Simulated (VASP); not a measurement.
All values below come from HSE06 screened hybrid, VASP's PBE PAW potentials (set 64) (plane waves; VASP).

VASP ran on this input.

**POSCAR**
```
Al35N35
1
    4.6932676572    -8.1289780179     0.0000000000
    4.6932676572     8.1289780179     0.0000000000
    0.0000000000     0.0000000000    10.0192026156
Al N
35 35
Direct
  0.2215793607   0.1133070322   0.2515532911
  0.1092707785   0.2211707339   0.9974534957
  0.2215647883   0.1106059825   0.7502326232
  0.1162239236   0.2452556247   0.5016519794
  0.2228915168   0.4442087588   0.2483231084
  0.1093307775   0.5548289183   0.9978245995
  0.2214286933   0.4443272630   0.7467522866
  0.1155334728   0.5383632323   0.5026307961
  0.2216219536   0.7748284920   0.2516166212
  0.1113657609   0.8891118917   0.0019955686
  0.2215718502   0.7782363164   0.7506035588
  0.1118781471   0.8894260672   0.5002545093
  0.5538329462   0.1102777974   0.2516945487
  0.4441017629   0.2214750121   0.0005173936
  0.5547495358   0.1109658378   0.7495713480
  0.4424863505   0.2245609229   0.5013508988
  0.5540959678   0.4454310651   0.2484404310
  0.4431978618   0.5550805609   0.9869432561
  0.5537109325   0.4455895596   0.7496430246
  0.5541901927   0.7754229824   0.2485474561
  0.4441901968   0.8895881440   0.0006761576
  0.5538385516   0.7753777442   0.7497551944
  0.4425246149   0.8848200166   0.5014331161
  0.8890204153   0.1109851598   0.2510088854
  0.7764748342   0.2216993792   0.0002577715
  0.8881012523   0.1103610978   0.7494993916
  0.7790621266   0.2230906934   0.4995062859
  0.8890790207   0.4448080184   0.2511325051
  0.7776964952   0.5551639260   0.0004825061
  0.8878767768   0.4448867546   0.7498799561
  0.7792877149   0.5564254401   0.5001018209
  0.8887598714   0.7777736052   0.2505187725
  0.7778232332   0.8895570487   0.0004558893
  0.8883618343   0.7777487824   0.7496124298
  0.7795169195   0.8902451257   0.5000110528
  0.2208472359   0.1164755398   0.4429997034
  0.1083491635   0.2185988332   0.1869102878
  0.2221023377   0.1098336195   0.9414651456
  0.1091859076   0.2180749649   0.6957394519
  0.1086810488   0.5560156923   0.1875075255
  0.2156304911   0.4412072703   0.9422298617
  0.1089463931   0.5583878074   0.6964006231
  0.2207286995   0.7709912923   0.4431067640
  0.1118932564   0.8891893467   0.1936578612
  0.2221137771   0.7790945118   0.9418229677
  0.1107899596   0.8889730217   0.6913382951
  0.5539714101   0.1104197213   0.4427702848
  0.4426072909   0.2202445389   0.1904164351
  0.5550476411   0.1110064048   0.9409268458
  0.4436568400   0.2215183346   0.6921177116
  0.5690003640   0.4329553028   0.4331935751
  0.4448413804   0.5557758615   0.1836720813
  0.5580271597   0.4413240493   0.9431520778
  0.4430466438   0.5551976423   0.7224504918
  0.5692166829   0.8031996216   0.4331867012
  0.4426457549   0.8890709690   0.1905752021
  0.5581426042   0.7837243593   0.9432200709
  0.4436130895   0.8892587999   0.6922466638
  0.8913871528   0.1139672485   0.4409489796
  0.7761812516   0.2215095539   0.1916694140
  0.8864882728   0.1105442272   0.9406199121
  0.7766206003   0.2219596277   0.6913157522
  0.8912276344   0.4446275402   0.4410642513
  0.7794193718   0.5570663745   0.1901649263
  0.8864988604   0.4429384111   0.9409630371
  0.7774716718   0.5560338085   0.6914020909
  0.8906572955   0.7788510534   0.4417287927
  0.7793760792   0.8890528518   0.1901472114
  0.8894200396   0.7781767713   0.9411351744
  0.7776242069   0.8887110392   0.6913152995
```

**INCAR**
```
AEXX  =  0.25
ALGO  =  Normal
EDIFF  =  1E-5
ENCUT  =  400
GGA  =  PE
HFSCREEN  =  0.2
ISIF  =  0
ISMEAR  =  0
ISPIN  =  2
ISYM  =  0
LASPH  =  .TRUE.
LCHARG  =  .FALSE.
LHFCALC  =  .TRUE.
LORBIT  =  10
LREAL  =  Auto
LWAVE  =  .FALSE.
MAGMOM  =  70*0.0286
NELECT  =  282.0
NELM  =  50
NELMIN  =  4
NUPDOWN  =  2
PREC  =  Normal
PRECFOCK  =  Fast
SIGMA  =  0.05
SYSTEM  =  Al35N35
```

KPOINTS:
```
Automatic mesh
0
Gamma
1 1 1
0 0 0
```

POTCAR, in this order: Al N (PBE.64 set). Program: vasp_gam. Read from the step before: WAVECAR.

What VASP printed:

### OSZICAR
```
       N       E                     dE             d eps       ncg     rms          rms(c)
DAV:   1    -0.585054204918E+03   -0.58505E+03   -0.17442E+01   828   0.846E+00    0.478E+01
DAV:   2    -0.585199943247E+03   -0.14574E+00   -0.58457E-01   801   0.193E+00    0.338E+01
DAV:   3    -0.585185942515E+03    0.14001E-01   -0.55575E-02   819   0.583E-01    0.216E+01
DAV:   4    -0.585178241497E+03    0.77010E-02   -0.64037E-03   828   0.194E-01    0.128E+01
DAV:   5    -0.585175367888E+03    0.28736E-02   -0.18937E-03   810   0.994E-02    0.750E+00
DAV:   6    -0.585174439420E+03    0.92847E-03   -0.44926E-04   837   0.535E-02    0.436E+00
DAV:   7    -0.585174114642E+03    0.32478E-03   -0.13395E-04   846   0.369E-02    0.252E+00
DAV:   8    -0.585174014338E+03    0.10030E-03   -0.87376E-05   855   0.274E-02    0.142E+00
DAV:   9    -0.585173985315E+03    0.29023E-04   -0.24094E-05   594   0.156E-02    0.824E-01
DAV:  10    -0.585173977471E+03    0.78436E-05   -0.10599E-05   459   0.983E-03
   1 F= -.58517398E+03 E0= -.58517398E+03  d E =-.941562E-11  mag=     2.0000
```

### OUTCAR
```
------------------------ aborting loop because EDIFF is reached ----------------------------------------
  volume of cell :      764.49
      direct lattice vectors                 reciprocal lattice vectors
     4.693267657 -8.128978018  0.000000000     0.106535582 -0.061508347  0.000000000
     4.693267657  8.128978018  0.000000000     0.106535582  0.061508347  0.000000000
     0.000000000  0.000000000 10.019202616     0.000000000  0.000000000  0.099808342
  FREE ENERGIE OF THE ION-ELECTRON SYSTEM (eV)
  ---------------------------------------------------
  free  energy   TOTEN  =      -585.1739774712 eV

  energy  without entropy=     -585.1739774712  energy(sigma->0) =     -585.17397747

  exchange ACFDT corr.  =         0.00000000  see jH, gK, PRB 81, 115126

 total charge

# of ion       s       p       d       tot
------------------------------------------
    1        0.414   0.449   0.000   0.864
    2        0.417   0.459   0.000   0.876
    3        0.417   0.459   0.000   0.877
    4        0.425   0.399   0.000   0.824
    5        0.440   0.418   0.000   0.858
    6        0.417   0.458   0.000   0.875
    7        0.411   0.458   0.000   0.869
    8        0.426   0.401   0.000   0.827
    9        0.414   0.449   0.000   0.863
   10        0.415   0.452   0.000   0.867
   11        0.417   0.459   0.000   0.877
   12        0.418   0.437   0.000   0.855
   13        0.415   0.449   0.000   0.864
   14        0.417   0.459   0.000   0.876
   15        0.417   0.455   0.000   0.871
   16        0.421   0.461   0.000   0.882
   17        0.414   0.450   0.000   0.864
   18        0.402   0.433   0.000   0.835
   19        0.416   0.461   0.000   0.877
   20        0.414   0.450   0.000   0.864
   21        0.417   0.459   0.000   0.876
   22        0.416   0.461   0.000   0.877
   23        0.421   0.460   0.000   0.881
   24        0.414   0.450   0.000   0.864
   25        0.415   0.453   0.000   0.868
   26        0.416   0.456   0.000   0.872
   27        0.413   0.448   0.000   0.861
   28        0.414   0.450   0.000   0.864
   29        0.417   0.459   0.000   0.876
   30        0.416   0.456   0.000   0.872
   31        0.421   0.458   0.000   0.878
   32        0.416   0.454   0.000   0.869
   33        0.417   0.459   0.000   0.876
   34        0.415   0.452   0.000   0.867
   35        0.421   0.458   0.000   0.878
   36        1.234   2.556   0.000   3.790
   37        1.236   2.593   0.000   3.830
   38        1.230   2.602   0.000   3.832
   39        1.238   2.594   0.000   3.832
   40        1.236   2.593   0.000   3.828
   41        1.232   2.606   0.000   3.839
   42        1.239   2.595   0.000   3.833
   43        1.234   2.556   0.000   3.790
   44        1.229   2.594   0.000   3.823
   45        1.230   2.602   0.000   3.832
   46        1.230   2.604   0.000   3.834
   47        1.237   2.566   0.000   3.803
   48        1.230   2.601   0.000   3.830
   49        1.230   2.606   0.000   3.835
   50        1.229   2.603   0.000   3.832
   51        1.260   2.491   0.000   3.751
   52        1.233   2.575   0.000   3.808
   53        1.233   2.606   0.000   3.838
   54        1.238   2.592   0.000   3.830
   55        1.259   2.492   0.000   3.751
   56        1.230   2.601   0.000   3.831
   57        1.233   2.606   0.000   3.838
   58        1.229   2.602   0.000   3.832
   59        1.236   2.581   0.000   3.817
   60        1.228   2.595   0.000   3.823
   61        1.230   2.606   0.000   3.836
   62        1.229   2.599   0.000   3.828
   63        1.236   2.581   0.000   3.817
   64        1.230   2.601   0.000   3.831
   65        1.230   2.606   0.000   3.837
   66        1.229   2.601   0.000   3.831
   67        1.230   2.602   0.000   3.832
   68        1.230   2.601   0.000   3.831
   69        1.229   2.596   0.000   3.825
   70        1.229   2.601   0.000   3.830
--------------------------------------------------
tot         57.772 106.353   0.000 164.125

 magnetization (x)

# of ion       s       p       d       tot
------------------------------------------
    1       -0.000  -0.000   0.000  -0.001
    2        0.002   0.003   0.000   0.004
    3        0.002   0.003   0.000   0.005
    4        0.006   0.023   0.000   0.029
    5        0.049   0.048   0.000   0.097
    6        0.001   0.003   0.000   0.004
    7       -0.001   0.002   0.000   0.001
    8        0.008   0.024   0.000   0.032
    9       -0.000  -0.000   0.000  -0.000
   10        0.000   0.001   0.000   0.001
   11        0.002   0.003   0.000   0.005
   12       -0.000   0.000   0.000  -0.000
   13        0.000  -0.000   0.000  -0.000
   14       -0.000   0.000   0.000  -0.000
   15        0.001   0.000   0.000   0.001
...
```
(Selected blocks of OUTCAR.)

The cell is charged, with a uniform compensating background. The supercell is sampled at Γ alone, which is coarse: total energies, pressure and levels can be off, energies of defects by several tenths of an eV.

The cell is a supercell with a defect, built from AlN (wurtzite): vac_Al-vac_N, charge -2. NUPDOWN = 2 holds it in a triplet, which is probably not the ground state: the highest filled spin-up level (8.87 eV) lies above the lowest empty spin-down level (7.01 eV). The singlet has to be run for comparison. The cell's shape comes from a PBE relaxation.
